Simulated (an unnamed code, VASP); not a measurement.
# Cross-check of SnTe between VASP and the unnamed code, part 2 of 2

One calculation is typed for both programs; each brings its own data sets. How far apart do they land? The cell is taken from a series of runs on this material, whose earlier steps may have relaxed, scaled, displaced or heated it; both programs get it as it stands.

VASP 6.6.1 and the unnamed code.

So far: The structure; the unnamed code: single point, HSE06.

## (3) VASP: single point, HSE06

Level of this step: HSE06; plane waves and PAW (Sn_d, Te) (VASP).

The same cell, functional and mesh now go to VASP, with its own data sets.

Lines of VASP's logs that name or quote its potential files are left out.

The run reads the wave functions of an earlier VASP run, which isn't shown here.

File INCAR:

```
SYSTEM = SnTe
PREC = Accurate
ENCUT = 400
EDIFF = 1E-06
NELM = 100
ISMEAR = 0
SIGMA = 0.01
LREAL = .FALSE.
ALGO = Normal
LHFCALC = .TRUE.
AEXX = 0.25
GGA = PE
HFSCREEN = 0.208
LASPH = .TRUE.
NBANDS = 74
PRECFOCK = Fast
LORBIT = 11
LWAVE = .FALSE.
LCHARG = .FALSE.
KPAR = 2
NCORE = 8
ISIF = 2
LDIPOL = .TRUE.
IDIPOL = 3
DIPOL = 0.5 0.5 0.5
LVHAR = .TRUE.
```

File POSCAR:

```
SnTe
1.0
    4.6516617179      0.0000000000      0.0000000000
    0.0000000000      4.5012609726      0.0000000000
    0.0000000000      0.0000000000     53.5000000000
Sn Te
6 6
Direct
    0.0794485047      0.2500000000      0.3586322393
    0.5790509245      0.7500000000      0.4145226432
    0.9240220555      0.7500000000      0.5292745012
    0.4240220555      0.2500000000      0.4707254988
    0.0790509245      0.2500000000      0.5854773568
    0.5794485047      0.7500000000      0.6413677607
    0.5205384557      0.7500000000      0.3594920560
    0.0186134616      0.2500000000      0.4131505321
    0.4883265980      0.2500000000      0.5256153150
    0.9883265980      0.7500000000      0.4743846850
    0.5186134616      0.7500000000      0.5868494679
    0.0205384557      0.2500000000      0.6405079440
```

File KPOINTS:

```
Automatic mesh
0
Gamma
4 4 1
0 0 0
```

PAW data sets: Sn_d and Te (PBE family, release 64).

On the command line:

```sh
$ mpirun -np 16 vasp_std
```

Numbers of over 12 decimals in the logs are rounded to 6 here.

Log:

```text
[banner, memory and clock lines left out]
running   16 mpi-ranks, on    1 nodes
 distrk:  each k-point on    8 cores,    2 groups
 distr:  one band on    8 cores,    1 groups

 POSCAR found type information on POSCAR SnTe
 POSCAR found :  2 types and      12 ions
 LDA part: xc-table for (Slater+PW92), standard interpolation
 found WAVECAR, reading the header
|                                                                             |
|           W    W    AA    RRRRR   N    N  II  N    N   GGGG   !!!           |
|           W    W   A  A   R    R  NN   N  II  NN   N  G    G  !!!           |
|           W    W  A    A  R    R  N N  N  II  N N  N  G       !!!           |
|           W WW W  AAAAAA  RRRRR   N  N N  II  N  N N  G  GGG   !            |
|           WW  WW  A    A  R   R   N   NN  II  N   NN  G    G                |
|           W    W  A    A  R    R  N    N  II  N    N   GGGG   !!!           |
|                                                                             |
|     One of the lattice vectors is very long (>50 A), but AMIN is rather     |
|     large. This can spoil convergence since charge sloshing might occur     |
|     along the long lattice vector. If problems with convergence are         |
|     observed, try to decrease AMIN to a smaller value (e.g. 0.01).          |
|     Note: This warning only applies if the self-consistency cycle is        |
|     used.                                                                   |
|                                                                             |

 POSCAR, INCAR and KPOINTS ok, starting setup
 FFT: planning ... GRIDC
 FFT: planning ... GRID_SOFT
 FFT: planning ... GRID
 reading WAVECAR
 the WAVECAR file was read successfully
 initial charge from wavefunction
 entering main loop
       N       E                     dE             d eps       ncg     rms          rms(c)
DAV:   1    -0.538195699348E+02   -0.53820E+02   -0.66213E+00  1404   0.106E+01    0.232E+01
DAV:   2    -0.538741643381E+02   -0.54594E-01   -0.27169E-01  1924   0.223E+00    0.158E+01
DAV:   3    -0.538667186947E+02    0.74456E-02   -0.14483E-02  1658   0.469E-01    0.976E+00
DAV:   4    -0.538653685061E+02    0.13502E-02   -0.52388E-03  1732   0.260E-01    0.590E+00
DAV:   5    -0.538651953075E+02    0.17320E-03   -0.90052E-04  1672   0.133E-01    0.355E+00
DAV:   6    -0.538650750549E+02    0.12025E-03   -0.13290E-04  1694   0.615E-02    0.213E+00
DAV:   7    -0.538650434711E+02    0.31584E-04   -0.57984E-05  1602   0.316E-02    0.127E+00
DAV:   8    -0.538650435869E+02   -0.11578E-06   -0.17823E-05  1548   0.158E-02    0.763E-01
DAV:   9    -0.538650489911E+02   -0.54042E-05   -0.41988E-06  1300   0.842E-03    0.459E-01
DAV:  10    -0.538650548170E+02   -0.58259E-05   -0.14541E-06   944   0.547E-03    0.276E-01
DAV:  11    -0.538650599193E+02   -0.51023E-05   -0.80015E-07   952   0.428E-03    0.167E-01
DAV:  12    -0.538650639867E+02   -0.40674E-05   -0.39925E-07   906   0.315E-03    0.101E-01
DAV:  13    -0.538650672335E+02   -0.32468E-05   -0.22489E-07   956   0.233E-03    0.608E-02
DAV:  14    -0.538650699937E+02   -0.27602E-05   -0.13509E-07   922   0.170E-03    0.368E-02
DAV:  15    -0.538650722747E+02   -0.22810E-05   -0.87166E-08   958   0.123E-03    0.223E-02
DAV:  16    -0.538650741788E+02   -0.19041E-05   -0.56582E-08   930   0.966E-04    0.136E-02
DAV:  17    -0.538650758619E+02   -0.16831E-05   -0.44549E-08   950   0.724E-04    0.835E-03
DAV:  18    -0.538650773346E+02   -0.14727E-05   -0.33847E-08   922   0.670E-04    0.517E-03
DAV:  19    -0.538650785903E+02   -0.12557E-05   -0.27350E-08   930   0.510E-04    0.325E-03
DAV:  20    -0.538650797387E+02   -0.11484E-05   -0.23072E-08   914   0.445E-04    0.209E-03
DAV:  21    -0.538650807355E+02   -0.99673E-06   -0.19412E-08   932   0.407E-04
   1 F= -.53865081E+02 E0= -.53865081E+02  d E =-.329151E-18
```

From OUTCAR (step 3):

```text
ion  position               nearest neighbor table
   1  0.079  0.250  0.359-   8 2.93   7 3.05   7 3.05   7 3.44   7 3.44
   2  0.579  0.750  0.415-   7 2.96   8 3.04   8 3.04   8 3.44   8 3.44
   3  0.924  0.750  0.529-  10 2.95   9 3.03   9 3.03   9 3.46   9 3.46  11 3.61
   4  0.424  0.250  0.471-   9 2.95  10 3.03  10 3.03  10 3.46  10 3.46   8 3.61
   5  0.079  0.250  0.585-  12 2.96  11 3.04  11 3.04  11 3.44  11 3.44
   6  0.579  0.750  0.641-  11 2.93  12 3.05  12 3.05  12 3.44  12 3.44
   7  0.521  0.750  0.359-   2 2.96   1 3.05   1 3.05   1 3.44   1 3.44
   8  0.019  0.250  0.413-   1 2.93   2 3.04   2 3.04   2 3.44   2 3.44   4 3.61
   9  0.488  0.250  0.526-   4 2.95   3 3.03   3 3.03   3 3.46   3 3.46
  10  0.988  0.750  0.474-   3 2.95   4 3.03   4 3.03   4 3.46   4 3.46
  11  0.519  0.750  0.587-   6 2.93   5 3.04   5 3.04   5 3.44   5 3.44   3 3.61
  12  0.021  0.250  0.641-   5 2.96   6 3.05   6 3.05   6 3.44   6 3.44

  LATTYP: Found a simple orthorhombic cell.
 ALAT       =     4.5012609726
 B/A-ratio  =     1.0334130250
 C/A-ratio  =    11.8855583637

 Subroutine GETGRP returns: Found  4 space group operations
 (whereof  1 operations were pure point group operations)

The static configuration has the point symmetry C_1 .
 The point group associated with its full space group is C_2v.

 Found      9 irreducible k-points:

   k-points           NKPTS =      9   k-points in BZ     NKDIM =     16   number of bands    NBANDS=     74

   dimension x,y,z NGX =    30 NGY =   30 NGZ =  350
   dimension x,y,z NGXF=    60 NGYF=   60 NGZF=  700

   ENCUT  =  400.0 eV  29.40 Ry    5.42 a.u.   7.59  7.34 87.24*2*pi/ulx,y,z

   NELECT =     120.0000    total number of electrons

 k-points in reciprocal lattice and weights: Automatic mesh
   0.00000000  0.00000000  0.00000000       0.062
   0.25000000  0.00000000  0.00000000       0.125
   0.50000000  0.00000000  0.00000000       0.062
   0.00000000  0.25000000  0.00000000       0.125
   0.25000000  0.25000000  0.00000000       0.250
   0.50000000  0.25000000  0.00000000       0.125
   0.00000000  0.50000000  0.00000000       0.062
   0.25000000  0.50000000  0.00000000       0.125
   0.50000000  0.50000000  0.00000000       0.062

  exchange ACFDT corr.  =         0.00000000  see jH, gK, PRB 81, 115126

 dipolmoment           0.000000      0.000000      0.000000 electrons x Angstroem

 average (electrostatic) potential at core
       1-101.7155       2-101.7776       3-101.7400       4-101.7400       5-101.7776
       6-101.7155       7 -90.9545       8 -91.0804       9 -91.0202      10 -91.0202
      11 -91.0804      12 -90.9545

 E-fermi :  -1.0870

 k-point     1 :       0.0000    0.0000    0.0000
  band No.  band energies     occupation
    ...
     56      -2.7200      2.00000
     57      -2.5533      2.00000
     58      -1.7639      2.00000
     59      -1.5428      2.00000
     60      -1.4906      2.00000
     61       0.1182      0.00000
     62       1.1765      0.00000
     63       1.9525      0.00000
     64       2.0677      0.00000
     65       2.2198      0.00000
    ...

 k-point     2 :       0.2500    0.0000    0.0000
  band No.  band energies     occupation
    ...
     56      -2.1716      2.00000
     57      -1.9112      2.00000
     58      -1.7171      2.00000
     59      -1.3862      2.00000
     60      -1.3776      2.00000
     61       0.1799      0.00000
     62       0.9965      0.00000
     63       1.2139      0.00000
     64       1.3077      0.00000
     65       1.3183      0.00000
    ...

 k-point     3 :       0.5000    0.0000    0.0000
  band No.  band energies     occupation
    ...
     56      -1.6213      2.00000
     57      -1.2725      2.00000
     58      -1.2725      2.00000
     59      -1.1464      2.00000
     60      -1.1464      2.00000
     61       0.2568      0.00000
     62       0.2568      0.00000
     63       0.3543      0.00000
     64       0.3543      0.00000
     65       0.6853      0.00000
    ...

  Total       -1.0581822     -0.9921284     -1.6181309      0.0000000      0.0000000      0.0000000
  in kB       -1.5134739     -1.4189999     -2.3143452      0.0000000      0.0000000      0.0000000
  external PRESSURE =      -1.7489397 kB  Pullay stress =       0.0000000 kB

  energy-cutoff  :      400.00
  volume of cell :     1120.20
      direct lattice vectors                 reciprocal lattice vectors
     4.651661718  0.000000000  0.000000000     0.214976940  0.000000000  0.000000000
     0.000000000  4.501260973  0.000000000     0.000000000  0.222159969  0.000000000
     0.000000000  0.000000000 53.500000000     0.000000000  0.000000000  0.018691589

 POSITION                                       TOTAL-FORCE (eV/Angst)
 -----------------------------------------------------------------------------------
      0.36957      1.12532     19.18682         0.084681     -0.000000      0.188894
      2.69355      3.37595     22.17696         0.115301     -0.000000     -0.196460
      4.29824      3.37595     28.31619        -0.123533     -0.000000     -0.153661
      1.97241      1.12532     25.18381        -0.123533     -0.000000      0.153661
      0.36772      1.12532     31.32304         0.115301      0.000000      0.196460
      2.69540      3.37595     34.31318         0.084681     -0.000000     -0.188894
      2.42137      3.37595     19.23282        -0.091645     -0.000000      0.139547
      0.08658      1.12532     22.10355        -0.107803      0.000000     -0.284945
      2.27153      1.12532     28.12042         0.122999     -0.000000     -0.177473
      4.59736      3.37595     25.37958         0.122999     -0.000000      0.177473
      2.41241      3.37595     31.39645        -0.107803      0.000000      0.284945
      0.09554      1.12532     34.26718        -0.091645     -0.000000     -0.139547
 -----------------------------------------------------------------------------------
    total drift:                                0.002591      0.000000     -0.000018

  FREE ENERGIE OF THE ION-ELECTRON SYSTEM (eV)
  ---------------------------------------------------
  free  energy   TOTEN  =       -53.8650807355 eV

  energy  without entropy=      -53.8650807355  energy(sigma->0) =      -53.86508074

 vacuum level on the upper side and lower side of the slab         3.562         3.562

 total charge
# of ion       s       p       d       tot
------------------------------------------
    1        1.390   0.744   9.978  12.112
    2        1.383   0.737   9.983  12.103
    3        1.380   0.744   9.984  12.108
    4        1.380   0.744   9.984  12.108
    5        1.383   0.737   9.983  12.103
    6        1.390   0.744   9.978  12.112
    7        1.341   2.119   0.022   3.483
    8        1.344   2.112   0.027   3.483
    9        1.343   2.114   0.025   3.482
   10        1.343   2.114   0.025   3.482
   11        1.344   2.112   0.027   3.483
   12        1.341   2.119   0.022   3.483
--------------------------------------------------
tot         16.366  17.140  60.037  93.543

[... 3 further parts left out ...]
```

The k-mesh is coarse for exact exchange; levels may shift by about 0.1 eV on a finer one.

## (4) Differences

Known differences besides the potentials themselves: exact exchange at q = 0 is treated differently, which shows on coarse meshes; VASP keeps PBE cores, the unnamed code makes them for the functional; fixed occupations in the unnamed code, narrow Gaussian smearing in VASP; the unnamed code cuts the interaction across the vacuum, VASP repeats the sheet with a dipole correction (LDIPOL); the data sets hold 180 valence electrons in the unnamed code (on its PAW soft_1 files) and 120 in VASP; the cutoff is 420 eV in the unnamed code and 400 eV in VASP; VASP takes a coarser grid for exact exchange (PRECFOCK = Fast). Total energies have different zeros and are not compared.

The two programs side by side:

| quantity | unnamed code | VASP | difference |
| --- | --- | --- | --- |
| gap on the k mesh (eV) | 1.263 | 1.265 | -0.002 |

A gap on the mesh is an upper bound, since the band edges may lie between its points. Where the cell holds vacuum, a pressure given here is an average over it and none of the material.

## (5) Outcome

* difference in gap on the k mesh (single point, HSE06): -0.0016 eV

**Reading.** The difference in gap on the k mesh is -0.0016 eV (single point, HSE06), within the 0.08 eV picked in this series as the mark of a large difference. The data sets hold unlike numbers of valence electrons (180 in the unnamed code and 120 in VASP), so part of the differences may come from the potentials. Such differences can come from data sets, numerical settings and the points named under the comparisons, not from the functional's error against experiment.

[Lines on the potential files, build, host, timing and source positions are cut from VASP's logs without a mark.]

[Logs are printed without paths, hosts, clocks, repeated set-up lines and the standing remarks that a program may print on its own settings, such as how far it seeks lower states.]

[Hosts, paths, dates, database ids (printed as entryN), source tags and the programs' standing remarks are cut or masked in the printed files.]

[VASP runs that did not converge can be left out without a line of their own.]
